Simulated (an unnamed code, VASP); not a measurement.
# SnF (F-SnSn-F chair, 1 layer): VASP beside the unnamed code, part 2 of 2

Wanted: the spread between two codes on one cell, functional and k mesh. Of the first pair: The structure shown is the start of the unnamed-code relaxation below; VASP solves that cell, so the two are compared at the walk's first step.

VASP 6.6.1 and the unnamed code.

So far: The starting structure; the unnamed code: relaxation, PBE; VASP: single point, PBE, start cell, pair 1.

**3. VASP: single point, PBE, start cell, pair 1 (continued)**

Level of this step: PBE; plane waves and PAW (F, Sn_d) (VASP).

Numbers of over 12 decimals in the logs are rounded to 6 here.

Parts of OUTCAR (step 3):

```text
ion  position               nearest neighbor table
   1  0.667  0.333  0.378-   3 1.96
   2  0.333  0.667  0.622-   4 1.96
   3  0.667  0.333  0.477-   1 1.96   4 2.81   4 2.81   4 2.81
   4  0.333  0.667  0.523-   2 1.96   3 2.81   3 2.81   3 2.81

  LATTYP: Found a hexagonal cell.
 ALAT       =     4.5870000000
 C/A-ratio  =     4.3267205145

 Subroutine GETGRP returns: Found 12 space group operations
 (whereof 12 operations were pure point group operations)

The static configuration has the point symmetry D_3d.

 Found      7 irreducible k-points:

   k-points           NKPTS =      7   k-points in BZ     NKDIM =      7   number of bands    NBANDS=     27

   dimension x,y,z NGX =    36 NGY =   36 NGZ =  150
   dimension x,y,z NGXF=    72 NGYF=   72 NGZF=  300

   ENCUT  =  520.0 eV  38.22 Ry    6.18 a.u.   8.53  8.53 36.90*2*pi/ulx,y,z

   NELECT =      42.0000    total number of electrons

 k-points in reciprocal lattice and weights: Automatic mesh
   0.00000000  0.00000000  0.00000000       0.028
   0.16666667  0.00000000  0.00000000       0.167
   0.33333333  0.00000000  0.00000000       0.167
   0.50000000  0.00000000  0.00000000       0.083
   0.16666667  0.16666667  0.00000000       0.167
   0.33333333  0.16666667  0.00000000       0.333
   0.33333333  0.33333333  0.00000000       0.056

 dipolmoment           0.000000      0.000000     -0.000000 electrons x Angstroem

 average (electrostatic) potential at core
       1 -83.2400       2 -83.2400       3-111.1729       4-111.1729

 E-fermi :  -3.9290

 k-point     1 :       0.0000    0.0000    0.0000
  band No.  band energies     occupation
    ...
     17      -7.9062      2.00000
     18      -7.7847      2.00000
     19      -7.7847      2.00000
     20      -4.0370      1.79318
     21      -4.0370      1.79318
     22      -3.8618      0.41397
     23      -3.1857      0.00000
     24      -0.6433      0.00000
     25      -0.6433      0.00000
     26       0.9086      0.00000
    ...

 k-point     2 :       0.1667    0.0000    0.0000
  band No.  band energies     occupation
    ...
     17      -7.9395      2.00000
     18      -7.7862      2.00000
     19      -7.7852      2.00000
     20      -5.9532      2.00000
     21      -4.4521      1.99994
     22      -3.2130      0.00000
     23      -2.1887      0.00000
     24      -0.3328      0.00000
     25       0.2047      0.00000
     26       1.2455      0.00000
    ...

 k-point     3 :       0.3333    0.0000    0.0000
  band No.  band energies     occupation
    ...
     17      -8.0066      2.00000
     18      -7.7926      2.00000
     19      -7.7751      2.00000
     20      -7.1934      2.00000
     21      -5.0108      2.00000
     22      -2.7704      0.00000
     23      -2.2164      0.00000
     24       0.3026      0.00000
     25       1.7646      0.00000
     26       1.9488      0.00000
    ...

  Total        3.0388978      3.0388985     -0.8898614      0.0000000      0.0000000      0.0000000
  in kB       13.4632816     13.4632849     -3.9423684      0.0000000      0.0000000      0.0000000
  external PRESSURE =       7.6613994 kB  Pullay stress =       0.0000000 kB

  energy-cutoff  :      520.00
  volume of cell :      361.64
      direct lattice vectors                 reciprocal lattice vectors
     4.587000000  0.000000000  0.000000000     0.218007412  0.125866623  0.000000000
    -2.293500000  3.972459000  0.000000000     0.000000000  0.251733246  0.000000000
     0.000000000  0.000000000 19.846667000     0.000000000  0.000000000  0.050386294

 POSITION                                       TOTAL-FORCE (eV/Angst)
 -----------------------------------------------------------------------------------
      2.29350      1.32415      7.50000         0.000000      0.000000      0.087479
     -0.00000      2.64831     12.34667         0.000000      0.000000     -0.087479
      2.29350      1.32415      9.46000        -0.000000     -0.000000      0.394270
     -0.00000      2.64831     10.38667        -0.000000      0.000000     -0.394270
 -----------------------------------------------------------------------------------
    total drift:                                0.000001      0.000002     -0.000000

  FREE ENERGIE OF THE ION-ELECTRON SYSTEM (eV)
  ---------------------------------------------------
  free  energy   TOTEN  =       -16.2781722711 eV

  energy  without entropy=      -16.2749028763  energy(sigma->0) =      -16.27653757

 vacuum level on the upper side and lower side of the slab         2.754         2.754

 total charge
# of ion       s       p       d       tot
------------------------------------------
    1        1.747   4.294   0.000   6.041
    2        1.747   4.294   0.000   6.041
    3        1.144   1.155  10.045  12.344
    4        1.144   1.155  10.045  12.344
--------------------------------------------------
tot          5.781  10.898  20.090  36.769

[... 3 further parts left out ...]
```

**4. Side by side**

Known differences besides the potentials themselves: the cutoff is 420 eV in the unnamed code and 520 eV in VASP. Total energies have different zeros and are not compared.

Forces (eV/Å; atoms numbered as in POSCAR):

| atom | unnamed code x, y, z | VASP x, y, z |
| --- | --- | --- |
| F1 | 0.000, 0.000, 0.239 | 0.000, 0.000, 0.087 |
| F2 | 0.000, 0.000, -0.239 | 0.000, 0.000, -0.087 |
| Sn3 | 0.000, 0.000, 0.242 | 0.000, 0.000, 0.394 |
| Sn4 | 0.000, 0.000, -0.242 | 0.000, 0.000, -0.394 |

The forces differ by 88 meV/Å r.m.s., which is 53.3 % of the r.m.s. force of 0.165 eV/Å (both taken over all components). Where the cell holds vacuum, a pressure given here is an average over it and none of the material.

**5. The unnamed code: relaxation, PBE**

This run makes the geometry at which the two programs are then compared.

The structure compared here is the end of the unnamed-code relaxation.

This is the run of step 2 again, met here at its other cell.

**6. VASP: single point, PBE, cell relaxed in part, pair 2**

The same cell, functional, mesh and smearing now go to VASP, with its own data sets.

The input, INCAR:

```
SYSTEM = SnF
PREC = Accurate
ENCUT = 600
EDIFF = 1E-06
NELM = 120
ISMEAR = -1
SIGMA = 0.05
LREAL = .FALSE.
ALGO = Normal
GGA = PE
NBANDS = 27
LORBIT = 11
LWAVE = .FALSE.
LCHARG = .FALSE.
ISIF = 2
LDIPOL = .TRUE.
IDIPOL = 3
DIPOL = 0.5 0.5 0.5
LVHAR = .TRUE.
LASPH = .TRUE.
GGA_COMPAT = .FALSE.
NELMDL = -8
```

The input, POSCAR:

```
SnF
1.0
    5.0238654815      0.0000000000      0.0000000000
   -2.5119327408      4.3507951322      0.0000000000
    0.0000000000      0.0000000000     19.8466666667
F Sn
2 2
Direct
    0.6666666667      0.3333333333      0.3878223379
    0.3333333334      0.6666666666      0.6121776621
    0.6666666667      0.3333333333      0.4867570670
    0.3333333334      0.6666666666      0.5132429330
```

The input, KPOINTS:

```
Automatic mesh
0
Gamma
6 6 1
0 0 0
```

Potentials, in the order of the species: F and Sn_d (PBE family, release 64).

The run is started by

```
$ mpirun -np 1 vasp_std
```

The log of the run:

```text
[... set-up lines as in an earlier step ...]
 entering main loop
       N       E                     dE             d eps       ncg     rms          rms(c)
DAV:   1     0.374702311911E+03    0.37470E+03   -0.20105E+04   466   0.142E+03
DAV:   2     0.458051611762E+02   -0.32890E+03   -0.32109E+03   459   0.316E+02
DAV:   3    -0.168189057383E+02   -0.62624E+02   -0.62339E+02   448   0.155E+02
DAV:   4    -0.190746541516E+02   -0.22557E+01   -0.22461E+01   451   0.349E+01
[...]
DAV:  20    -0.166767008829E+02   -0.51634E-05   -0.21612E-06   331   0.104E-02    0.149E-03
DAV:  21    -0.166767031282E+02   -0.22453E-05   -0.11181E-06   308   0.643E-03    0.792E-04
DAV:  22    -0.166767038459E+02   -0.71767E-06   -0.79285E-07   296   0.539E-03
   1 F= -.16676704E+02 E0= -.16674562E+02  d E =-.428414E-02
```

Hardware: 1 MPI rank of Intel Xeon Platinum 8259CL at 2.50GHz (Skylake/Cascade Lake), shared host.

From OUTCAR (step 6):

```text
  Total       -0.0375332     -0.0375332      0.4457177      0.0000000      0.0000000     -0.0000000
  in kB       -0.1386220     -0.1386220      1.6461761      0.0000000      0.0000000     -0.0000000
  external PRESSURE =       0.4563107 kB  Pullay stress =       0.0000000 kB

 POSITION                                       TOTAL-FORCE (eV/Angst)
 -----------------------------------------------------------------------------------
      2.51193      1.45027      7.69698        -0.000000     -0.000000     -0.143306
      0.00000      2.90053     12.14969        -0.000000      0.000000      0.143306
      2.51193      1.45027      9.66051         0.000000     -0.000000      0.145751
      0.00000      2.90053     10.18616         0.000000      0.000000     -0.145751
 -----------------------------------------------------------------------------------
    total drift:                               -0.000002      0.000001      0.000000

  FREE ENERGIE OF THE ION-ELECTRON SYSTEM (eV)
  ---------------------------------------------------
  free  energy   TOTEN  =       -16.6767038459 eV

  energy  without entropy=      -16.6724197054  energy(sigma->0) =      -16.67456178

[... 1 part as in an earlier step ...]

[... 2 further parts left out ...]
[key lines of the parts left out:]
E-fermi :  -4.6260
```

**7. Comparison**

What differs besides the data sets and the points named for the pairs above, as far as they apply: the cutoff is 420 eV in the unnamed code and 600 eV in VASP; the unnamed code's pressure holds a Pulay correction, VASP's none. Total energies have different zeros and are not compared.

The two programs side by side:

| quantity | unnamed code | VASP | difference |
| --- | --- | --- | --- |
| pressure (GPa) | 0.01 | 0.05 | -0.03 |
| work function, lower of the two faces (eV) | 6.90 | 6.93 | -0.03 |
| work function, higher of the two faces (eV) | 6.90 | 6.93 | -0.03 |

Forces (eV/Å; atoms numbered as in POSCAR):

| atom | unnamed code x, y, z | VASP x, y, z |
| --- | --- | --- |
| F1 | 0.000, 0.000, 0.003 | 0.000, 0.000, -0.143 |
| F2 | 0.000, 0.000, -0.003 | 0.000, 0.000, 0.143 |
| Sn3 | 0.000, 0.000, 0.000 | 0.000, 0.000, 0.146 |
| Sn4 | 0.000, 0.000, 0.000 | 0.000, 0.000, -0.146 |

The forces differ by 84 meV/Å r.m.s., where the r.m.s. force is 0.001 eV/Å in the unnamed code and 0.083 eV/Å in VASP: the atoms lie near their places of rest in the unnamed code, so a percentage would say little (all taken over all components). Where the cell holds vacuum, a pressure given here is an average over it and none of the material.

**8. Summary of results**

| Quantity | Value |
| --- | --- |
| r.m.s. force difference (single point, PBE, start cell, pair 1) | 88 meV/Å |
| r.m.s. force difference (single point, PBE, cell relaxed in part, pair 2) | 84 meV/Å |

The r.m.s. force difference is 88 meV/Å (single point, PBE, start cell, pair 1), beyond the 12 meV/Å picked in this series as the mark of a large difference. What causes the difference of the single point, PBE, start cell, pair 1 pair stays open here. What causes the difference of the single point, PBE, cell relaxed in part, pair 2 pair stays open here. Such differences can come from data sets, numerical settings and the points named under the comparisons, not from the functional's error against experiment.

[Lines on the potential files, build, host, timing and source positions are cut from VASP's logs without a mark.]

[Logs are printed without paths, hosts, clocks, repeated set-up lines and the standing remarks that a program may print on its own settings, such as how far it seeks lower states.]

[Hosts, paths, dates, database ids (printed as entryN), source tags and the programs' standing remarks are cut or masked in the printed files.]

[VASP runs that did not converge can be left out without a line of their own.]
